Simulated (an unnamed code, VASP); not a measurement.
# Cross-check of Al between VASP and the unnamed code

One calculation is typed for both programs; each brings its own data sets. How far apart do they land? Of the first pair: The structure shown is the start of the unnamed-code relaxation below; VASP solves that cell, so the two are compared at the walk's first step.

Program: the unnamed code. Level of theory: plane waves, with VASP 6.6.1 beside it; LDA. Results are calculated unless marked as measured.

## (1) The structure

The cell holds 5 atoms: 5 Al. Cell: a = 2.749 Å, b = 2.749 Å, c = 39.960 Å, α = 90.0°, β = 90.0°, γ = 90.0°. It derives from Al. Vacuum lies along c.

## (2) the unnamed code: relaxation, LDA

The unnamed code runs on its PAW soft_1 files.

The two programs are compared at the cell with which this relaxation starts, whose forces are those of its first step.

File input.yaml:

```yaml
crystal:
  lattice:
    - [1.9435776447, 1.9435776447, 0.0]
    - [-1.9435776447, 1.9435776447, 0.0]
    - [0.0, 0.0, 39.96001232]
  atoms:
    - { symbol: Al, position: [0.0, 0.0, 0.1606570483] }
    - { symbol: Al, position: [0.5, 0.5, 0.2129459647] }
    - { symbol: Al, position: [0.0, 0.0, 0.2637636824] }
    - { symbol: Al, position: [0.5, 0.5, 0.3145814002] }
    - { symbol: Al, position: [0.0, 0.0, 0.3668703166] }
  periodic: [true, true, false]
kpoints:
  mp_grid: { grid: [12, 12, 1] }
hamiltonian:
  xc: lda
  pseudopotentials: { kind: paw, paw: { folder: soft_1 }, xc_functional: pbe }
scf:
  occupations: { method: methfessel_paxton, width: 0.2 }
output:
  forces: true
  stress: true
  eigenvalues: true
relax:
  adjacent_minimum: "off"
  f_tol: 0.001
  max_steps: 60
  cell: { stress_2d_tol: 0.002 }
```

Launch:

```
$ dft run input.yaml --threads 4 --pin off --max-ram 16384MiB --backend cpu --events-out ev --progress --plain --runs-dir out
```

Numbers of over 12 decimals in the logs are rounded to 6 here.

Output:

```text
Engine: dft, aarch64-unknown-linux-gnu
Pseudopotentials: kind: paw
Pseudopotential: Al, paw, valence charge 3, recommended cutoff 420 eV (normal), soft_1/Al.paw
Functional definition: SPW92
  exchange = slater_x
  correlation = pw_c
Crystal: 5 atoms, lattice volume = 301.897 Å³
Basis set: ecut = 420 eV, 6033 PW (Γ)
Bands: 13, of which v1, the nominal top of the filled ones, is band 8 counted from 1 (7 counted from 0)
Symmetry: 16 space group operations
Space group: P4/mmm (ITA 123), of the structure as read, at distance tolerance 6.7e-5 Å
k-points: 28 of 144
Non-local potential: Al, projectors of the file, l = 0: 2, l = 1: 2, l = 2: 1
PAW form: soft (Blöchl's): semilocal exchange-correlation on the pseudo side does not see the compensation charge
PAW frozen core: Al, regenerated for the run's functional, and the local potential with it (the file was generated under x = pbe(κ = 0.804, μ = 0.219515), c = pbe(β = 0.066725))
PAW one-centre angular grid: Al, 110 points (default); XC on 64 Gauss nodes
Initial density: superposition of atomic densities (neutral atoms: chi_scale 0, normalization atom)
Initial wavefunctions: pseudopotential atomic-orbital guess
Functional: x = slater, c = lda
SCF iter   1: F=—  HF=-2564.295804 eV  |F-HF|=—  |Δ(HF+E_count)|=         —  Δρ=1.46e-2  dr2=8.02e0  ethr=3.10e-3  ⟨swp⟩=11.1  Hψ=3921  notcnv=0
preconditioner: auto → LDOS  [metal: Δε(μ)=0.095 eV  Ē_g=7.055 eV  σ=0.200 eV  W_gap=0.37  n_scr=20 (ndim 8)  ℏωp=8.3 eV  f_vac=0.649  D(μ)=1.90/eV (n_scr^D=12)  β→1.0]
SCF iter   2: F=—  HF=-2563.479734 eV  |F-HF|=—  |Δ(HF+E_count)|=   8.16e-1  S|Δr|=    0.00e0  Δρ=8.33e-3  dr2=1.66e0  ethr=3.10e-3  ⟨swp⟩=4.6  Hψ=1076  notcnv=0  defer=16
SCF iter   3: F=—  HF=-2563.340654 eV  |F-HF|=—  |Δ(HF+E_count)|=   1.39e-1  S|Δr|=    0.00e0  Δρ=1.36e-3  dr2=4.51e-2  ethr=3.10e-3  ⟨swp⟩=3.7  Hψ=806  notcnv=0  defer=16
SCF iter   4: F=—  HF=-2563.334940 eV  |F-HF|=—  |Δ(HF+E_count)|=   5.71e-3  S|Δr|=    0.00e0  Δρ=3.32e-4  dr2=3.85e-4  ethr=3.01e-4  ⟨swp⟩=2.4  Hψ=710  notcnv=0  defer=14
SCF iter   5: F=—  HF=-2563.335117 eV  |F-HF|=—  |Δ(HF+E_count)|=   1.76e-4  S|Δr|=    0.00e0  Δρ=7.72e-5  dr2=6.28e-5  ethr=2.57e-6  ⟨swp⟩=3.4  Hψ=771  notcnv=0  defer=14
SCF iter   6: F=—  HF=-2563.335118 eV  |F-HF|=—  |Δ(HF+E_count)|=   1.49e-6  S|Δr|=    0.00e0  Δρ=1.12e-5  dr2=8.89e-7  ethr=4.19e-7  ⟨swp⟩=1.9  Hψ=464  notcnv=0  defer=14
iter 7 did not close the SCF: its close was put off until two iterations running show no level that it waits for move by more than its bar (scf_convergence_deferred on its scf_iter line)
SCF iter   7: F=-2563.335119 eV  HF=-2563.335119 eV  |F-HF|=1.37e-8  |Δ(HF+E_count)|=   7.16e-7  S|Δr|=    0.00e0  Δρ=2.42e-6  dr2=3.00e-8  ethr=6.67e-10  ⟨swp⟩=17.0  Hψ=3413  notcnv=0
iter 8 did not close the SCF: its close was put off until two iterations running show no level that it waits for move by more than its bar (scf_convergence_deferred on its scf_iter line)
SCF iter   8: F=-2563.335119 eV  HF=-2563.335119 eV  |F-HF|=5.65e-9  |Δ(HF+E_count)|=   1.85e-8  S|Δr|=    0.00e0  Δρ=4.91e-7  dr2=7.72e-10  ethr=2.00e-10  ⟨swp⟩=4.1  Hψ=1553  notcnv=0
SCF iter   9: F=-2563.335119 eV  HF=-2563.335119 eV  |F-HF|=1.04e-10  |Δ(HF+E_count)|=   5.66e-9  S|Δr|=    0.00e0  Δρ=8.14e-8  dr2=1.97e-11  ethr=5.14e-12  ⟨swp⟩=2.8  Hψ=1424  notcnv=0
SCF 1 converged in 9 iterations: F = -2563.335119 eV  dr2 = 1.97e-11
  greatest PAW one-centre occupation: 0.489 electrons in one spin orbital (limit 2), on the Al atom at site 4 (counted from 0), in its partial waves of l = 0
relax step   1: F+E_penalty+E_count = -2563.33511911 eV  Δ(F+E_penalty+E_count) = +0.000e0 eV  max|allowed force component| = 7.031e-3 eV/Å  Δτ_max = 0.0000 Å  P = +0.031 N/m  Ω = 301.897 Å³  fix = [c, alpha, beta]  reactions: c +0.000 N/m  (9 SCF iters, dr2 threshold 1.00e-7 eV, accepted)
[...]
relax step   2: F+E_penalty+E_count = -2563.33512630 eV  Δ(F+E_penalty+E_count) = -7.191e-6 eV  max|allowed force component| = 4.592e-3 eV/Å  Δτ_max = 0.0057 Å  P = -0.017 N/m  Ω = 302.067 Å³  energy of the carried Pulay correction = -6.451e-6 eV  fix = [c, alpha, beta]  reactions: c +0.000 N/m  (6 SCF iters, dr2 threshold 3.09e-9 eV, accepted)
[...]
relax step   3: F+E_penalty+E_count = -2563.33514013 eV  Δ(F+E_penalty+E_count) = -1.383e-5 eV  max|allowed force component| = 1.038e-4 eV/Å  Δτ_max = 0.0023 Å  P = +0.001 N/m  Ω = 302.002 Å³  energy of the carried Pulay correction = -3.954e-6 eV  fix = [c, alpha, beta]  reactions: c +0.000 N/m  (6 SCF iters, dr2 threshold 1.32e-9 eV, accepted)
[...]
relax step   4: F+E_penalty+E_count = -2563.33514402 eV  Δ(F+E_penalty+E_count) = -3.895e-6 eV  max|allowed force component| = 1.066e-4 eV/Å  Δτ_max = 0.0000 Å  P = +0.001 N/m  Ω = 302.002 Å³  fix = [c, alpha, beta]  reactions: c +0.000 N/m  stress off target by 6.71e-4 N/m on what of the cell is left free  SCF on the basis re-selected at this cell (its energy is not comparable with the rows above)  (7 SCF iters)
basis re-selected at this cell: Δ(F+E_penalty+E_count) = -3.895e-6 eV, ΔP = +0.000 N/m vs the last step (what re-selecting the basis moved, of the pressure what is left beyond the Pulay correction that the steps carried, after the strain that the cell walked since its last selection, with what the two solves' SCF thresholds leave and, on support functions, any second-order correction that the steps lacked; it is no m [...]
SCF converged after 7 iterations
Stability not checked: this state was not tested for a lower state beside it, because cold or Methfessel-Paxton smearing, or corrected tetrahedra, fill the levels in a way that the test cannot read (fill_not_monotonic; see scf.lower_state_search)
Free energy (F): -2563.335144 eV
Harris-Foulkes:  -2563.335144 eV  (|F-HF|=5.46e-12)
Internal energy: -2563.330082 eV  (E = F + TS)
E sigma→0 (E₀):  -2563.333878 eV
Entropy (-TS):   -0.005062 eV (-1.012 meV/atom)
Fermi energy:    -4.385219 eV
--- Per-component energies (eV) ---
  E_band       = -129.127071
  E_kinetic    = 112.562842
  E_local      = -17637.287849  (includes V_loc(G=0)·N_el)
  E_nonlocal   = 54.474962
  E_hartree    = 8753.402637
  E_xc         = -186.129196
  E_vxc        = -146.243485  (∫ρ·V_xc dr)
  E_paw        = -2226.356435  (= ΣΔE_a)
  E_vpaw       = -19.438795  (= ΣTr[D̂ρ^β])
  E_aug_tail   = -0.000020  (compensation charges beyond the density's cutoff)
  E_ewald      = 8565.724395
  E_core_change = 0.278583  (= ΣΔE_core)
  E_smearing   = -0.005062  (= −TS)
  E_closure    = -0.000000  (closes the sum)
  Σ components = -2563.335144   (vs F -2563.335144, Δ=0.00e0)
--- Forces (eV/Å), atoms counted from 1 ---
  atom   1  Al    -0.00000000    -0.00000000     0.00001095
  atom   2  Al     0.00000000    -0.00000000    -0.00010658
  atom   3  Al     0.00000000    -0.00000000     0.00000000
  atom   4  Al     0.00000000    -0.00000000     0.00010658
  atom   5  Al     0.00000000    -0.00000000    -0.00001095
  max |Σ_I F_I| component: 6.62e-23 eV/Å
--- 2D stress c σ (N/m, compression-positive) ---
        0.000671      -0.000000       0.000000
        0.000000       0.000671       0.000000
        0.000000       0.000000       0.000000
  P = ½ c Tr σ = 0.0007 N/m
--- Band table (eV; the first three rows and the last of 28) ---
  k-point 0: bands = [... 4 lower, -8.8194, -6.9245, -3.9062, -1.7019 (-1.7020°), -0.4111 (-0.4186°), 0.2050, 0.6715, 1.2142, ... 1 higher]
  k-point 1: bands = [... 4 lower, -8.6877, -6.7989, -3.7822, -1.5770 (-1.5770°), -0.3130 (-0.3171°), -0.2085 (-0.2119°), 0.3236, 0.6455, ... 1 higher]
  k-point 2: bands = [... 4 lower, -8.2941, -6.4224, -3.4674, -2.5890, -1.8548, -1.1125 (-1.1125°), -0.4624 (-0.4624°), 0.1369, ... 1 higher]
  k-point 27: bands = [... 4 lower, -5.3131, -5.2526, -4.5958, -4.5958, -4.5899, -4.0473, -3.1986, -2.8641, ... 1 higher]
  ° read free of the cell's end (the report's vacuum.weakly_bound_levels)
--- Relaxed structure (3 steps of the walk, 3 accepted, 1 SCFs on fresh bases) ---
  F+E_penalty+E_count = -2563.33514402 eV   max|allowed force component| = 1.066e-4 eV/Å   (the final SCF, on the basis selected at the relaxed cell)
  cell:  # Å, volume = 302.0016 Å³
    - [1.943913, 1.943913, 0.0]
    - [-1.943913, 1.943913, 0.0]
    - [0.0, 0.0, 39.96001232]
  atoms:
    - { symbol: Al, position: [0, 0, 0.160742] }
    - { symbol: Al, position: [0.5, 0.5, 0.212980] }
    - { symbol: Al, position: [0, 0, 0.26376368244] }
    - { symbol: Al, position: [0.5, 0.5, 0.314547] }
    - { symbol: Al, position: [0, 0, 0.366785] }
```

Elapsed: 11 s, on 4 threads of Arm Neoverse V1, shared host; peak memory 0.55 GiB.

In the SCF lines HF is the Harris–Foulkes energy and dr2 the Hartree energy of the density residual, in eV; the loop may stop once dr2 is under the threshold and the program's other checks hold. Hψ counts applications of the Hamiltonian.

## (3) VASP: single point, LDA, start cell, pair 1

The same cell, functional (in two slightly different forms), mesh and smearing now go to VASP, with its own data sets.

Lines of VASP's logs that name or quote its potential files are left out.

File INCAR:

```
SYSTEM = Al
PREC = Accurate
ENCUT = 400
EDIFF = 1E-06
NELM = 120
ISMEAR = 1
SIGMA = 0.2
LREAL = .FALSE.
ALGO = Normal
GGA = CA
NBANDS = 13
LORBIT = 11
LWAVE = .FALSE.
LCHARG = .FALSE.
ISIF = 2
LDIPOL = .TRUE.
IDIPOL = 3
DIPOL = 0.5 0.5 0.264
LVHAR = .TRUE.
LASPH = .TRUE.
GGA_COMPAT = .FALSE.
NELMDL = -8
KPAR = 2
```

File POSCAR:

```
Al
1.0
    1.9435780000      1.9435780000      0.0000000000
   -1.9435780000      1.9435780000      0.0000000000
    0.0000000000      0.0000000000     39.9600120000
Al
5
Direct
    0.0000000000      0.0000000000      0.1606570589
    0.5000000000      0.5000000000      0.2129459571
    0.0000000000      0.0000000000      0.2637636846
    0.5000000000      0.5000000000      0.3145814120
    0.0000000000      0.0000000000      0.3668703102
```

File KPOINTS:

```
Automatic mesh
0
Gamma
12 12 1
0 0 0
```

Potentials, in the order of the species: Al (LDA family, release 64).

Launch:

```
$ mpirun -np 2 vasp_std
```

Output:

```text
[banner, memory and clock lines left out]
running    2 mpi-ranks, on    1 nodes
 distrk:  each k-point on    1 cores,    2 groups
 distr:  one band on    1 cores,    1 groups

 POSCAR found type information on POSCAR Al
 POSCAR found :  1 types and       5 ions
 LDA part: xc-table for (Slater(with rela. corr.)+CA(PZ))
 , standard interpolation
 POSCAR, INCAR and KPOINTS ok, starting setup
 FFT: planning ... GRIDC
 FFT: planning ... GRID_SOFT
 FFT: planning ... GRID
 WAVECAR not read
 entering main loop
       N       E                     dE             d eps       ncg     rms          rms(c)
DAV:   1     0.491460213485E+02    0.49146E+02   -0.38966E+03   728   0.612E+02
DAV:   2    -0.183149941090E+02   -0.67461E+02   -0.61232E+02  1100   0.124E+02
DAV:   3    -0.206820648278E+02   -0.23671E+01   -0.22814E+01   925   0.254E+01
DAV:   4    -0.207679858146E+02   -0.85921E-01   -0.85748E-01  1131   0.626E+00
DAV:   5    -0.207715903918E+02   -0.36046E-02   -0.36039E-02  1166   0.109E+00
DAV:   6    -0.207717114471E+02   -0.12106E-03   -0.12105E-03  1291   0.173E-01
DAV:   7    -0.207717180860E+02   -0.66389E-05   -0.66389E-05  1181   0.287E-02
DAV:   8    -0.207717184924E+02   -0.40642E-06   -0.40598E-06  1008   0.646E-03    0.355E+00
DAV:   9    -0.201636080825E+02    0.60811E+00   -0.30831E+00   784   0.900E+00    0.221E+00
DAV:  10    -0.199789792675E+02    0.18463E+00   -0.81472E-01   828   0.592E+00    0.129E+00
DAV:  11    -0.199084432335E+02    0.70536E-01   -0.22392E-01   876   0.227E+00    0.344E-01
DAV:  12    -0.199077673722E+02    0.67586E-03   -0.15545E-02   922   0.701E-01    0.256E-01
DAV:  13    -0.199066592133E+02    0.11082E-02   -0.17711E-03   935   0.237E-01    0.157E-01
DAV:  14    -0.199047526291E+02    0.19066E-02   -0.20385E-03   868   0.180E-01    0.407E-02
[...]
DAV:  19    -0.199060748331E+02   -0.23730E-03   -0.23816E-05   792   0.137E-02    0.421E-03
DAV:  20    -0.199061015926E+02   -0.26760E-04   -0.15816E-06   731   0.545E-03    0.418E-03
DAV:  21    -0.199061838527E+02   -0.82260E-04   -0.56847E-06   684   0.634E-03    0.107E-03
DAV:  22    -0.199062049721E+02   -0.21119E-04   -0.88456E-07   653   0.269E-03    0.712E-04
DAV:  23    -0.199062215532E+02   -0.16581E-04   -0.98704E-07   628   0.232E-03    0.402E-04
DAV:  24    -0.199062241072E+02   -0.25540E-05   -0.49276E-08   643   0.891E-04    0.282E-04
DAV:  25    -0.199062259964E+02   -0.18893E-05   -0.54240E-08   552   0.653E-04    0.129E-04
DAV:  26    -0.199062265090E+02   -0.51259E-06   -0.85065E-09   552   0.356E-04
   1 F= -.19906227E+02 E0= -.19904568E+02  d E =-.497409E-02
```

OUTCAR, selected parts (step 3):

```text
ion  position               nearest neighbor table
   1  0.000  0.000  0.161-   2 2.85   2 2.85   2 2.85   2 2.85
   2  0.500  0.500  0.213-   3 2.81   3 2.81   3 2.81   3 2.81   1 2.85   1 2.85   1 2.85   1 2.85

  LATTYP: Found a simple tetragonal cell.
 ALAT       =     2.7486343671
 C/A-ratio  =    14.5381330008

 Subroutine GETGRP returns: Found 16 space group operations
 (whereof  8 operations were pure point group operations)

The static configuration has the point symmetry C_4v.
 The point group associated with its full space group is D_4h.

 Found     28 irreducible k-points:

   k-points           NKPTS =     28   k-points in BZ     NKDIM =     28   number of bands    NBANDS=     13

   dimension x,y,z NGX =    18 NGY =   18 NGZ =  270
   dimension x,y,z NGXF=    36 NGYF=   36 NGZF=  540

   ENCUT  =  400.0 eV  29.40 Ry    5.42 a.u.   4.48  4.48 65.16*2*pi/ulx,y,z

   NELECT =      15.0000    total number of electrons

 k-points in reciprocal lattice and weights: Automatic mesh
   0.00000000  0.00000000  0.00000000       0.007
   0.08333333  0.00000000  0.00000000       0.028
   0.16666667  0.00000000  0.00000000       0.028
   0.25000000  0.00000000  0.00000000       0.028
   0.33333333  0.00000000  0.00000000       0.028
   0.41666667  0.00000000  0.00000000       0.028
   0.50000000  0.00000000  0.00000000       0.014
   0.08333333  0.08333333  0.00000000       0.028
   0.16666667  0.08333333  0.00000000       0.056
[...]
0.50000000  0.41666667  0.00000000       0.028
   0.50000000  0.50000000  0.00000000       0.007

 dipolmoment           0.000000      0.000000      0.000003 electrons x Angstroem

 average (electrostatic) potential at core
       1 -79.6207       2 -79.6448       3 -79.5490       4 -79.6448       5 -79.6207

 E-fermi :  -1.0820

 k-point     1 :       0.0000    0.0000    0.0000
  band No.  band energies     occupation
    ...
      2     -11.2848      2.00000
      3      -9.8435      2.00000
      4      -7.9627      2.00000
      5      -5.5217      2.00000
      6      -3.6326      2.00000
      7      -0.6072     -0.00399
      8       1.6037     -0.00000
      9       2.8950     -0.00000
     10       3.3339      0.00000
     11       3.3722      0.00000
    ...

 k-point     2 :       0.0833    0.0000    0.0000
  band No.  band energies     occupation
    ...
      2     -11.1503      2.00000
      3      -9.7100      2.00000
      4      -7.8305      2.00000
      5      -5.3900      2.00000
      6      -3.5067      2.00000
      7      -0.4831     -0.00019
      8       1.7288     -0.00000
      9       2.9998      0.00000
     10       3.1090      0.00000
     11       3.4722      0.00000
    ...

 k-point     3 :       0.1667    0.0000    0.0000
  band No.  band energies     occupation
    ...
      2     -10.7473      2.00000
      3      -9.3105      2.00000
      4      -7.4349      2.00000
      5      -4.9964      2.00000
      6      -3.1294      2.00000
      7      -0.1669     -0.00000
      8       0.7257     -0.00000
      9       1.4631     -0.00000
     10       2.1944     -0.00000
     11       2.8569     -0.00000
    ...

  Total        0.0598608      0.0598608     -0.0281899      0.0000000     -0.0000000      0.0000000
  in kB        0.3176825      0.3176825     -0.1496047      0.0000000     -0.0000000      0.0000000
  external PRESSURE =       0.1619201 kB  Pullay stress =       0.0000000 kB

  energy-cutoff  :      400.00
  volume of cell :      301.90
      direct lattice vectors                 reciprocal lattice vectors
     1.943578000  1.943578000  0.000000000     0.257257491  0.257257491  0.000000000
    -1.943578000  1.943578000  0.000000000    -0.257257491  0.257257491  0.000000000
     0.000000000  0.000000000 39.960012000     0.000000000  0.000000000  0.025025018

 POSITION                                       TOTAL-FORCE (eV/Angst)
 -----------------------------------------------------------------------------------
      0.00000      0.00000      6.41986         0.000000      0.000000      0.003824
      0.00000      1.94358      8.50932        -0.000000     -0.000000     -0.003130
      0.00000      0.00000     10.54000        -0.000000     -0.000000     -0.000000
      0.00000      1.94358     12.57068         0.000000      0.000000      0.003130
      0.00000      0.00000     14.66014        -0.000000     -0.000000     -0.003824
 -----------------------------------------------------------------------------------
    total drift:                               -0.000000      0.000000      0.000023

  FREE ENERGIE OF THE ION-ELECTRON SYSTEM (eV)
  ---------------------------------------------------
  free  energy   TOTEN  =       -19.9062265090 eV

  energy  without entropy=      -19.9012524174  energy(sigma->0) =      -19.90456848

 vacuum level on the upper side and lower side of the slab         3.314         3.314

 total charge
# of ion       s       p       d       tot
------------------------------------------
    1        0.480   0.322   0.000   0.801
    2        0.435   0.374   0.000   0.809
    3        0.438   0.377   0.000   0.814
    4        0.435   0.374   0.000   0.809
    5        0.480   0.322   0.000   0.801
--------------------------------------------------
tot          2.266   1.768   0.000   4.034

[... 3 further parts left out ...]
```

The run ends at a pressure of 0.02 GPa, with forces up to 0.0038 eV/Å.

## (4) Side by side

Known differences besides the potentials themselves: the two LDA forms differ slightly; the unnamed code cuts the interaction across the vacuum, VASP repeats the sheet with a dipole correction (LDIPOL); the cutoff is 420 eV in the unnamed code and 400 eV in VASP; VASP's log shows a relativistic correction to its local exchange, the unnamed code's none. Total energies have different zeros and are not compared.

The largest component of a force difference here is 3 meV/Å. Where the cell holds vacuum, a pressure given here is an average over it and none of the material.

## (5) the unnamed code: relaxation, LDA

This run makes the geometry at which the two programs are then compared.

The structure compared here is the end of the unnamed-code relaxation.

This is the run of step 2 again, met here at its other cell.

[end of part 1 of 2]

[Lines on the potential files, build, host, timing and source positions are cut from VASP's logs without a mark.]

[Logs are printed without paths, hosts, clocks, repeated set-up lines and the standing remarks that a program may print on its own settings, such as how far it seeks lower states.]

[Hosts, paths, dates, database ids (printed as entryN), source tags and the programs' standing remarks are cut or masked in the printed files.]

[VASP runs that did not converge can be left out without a line of their own.]
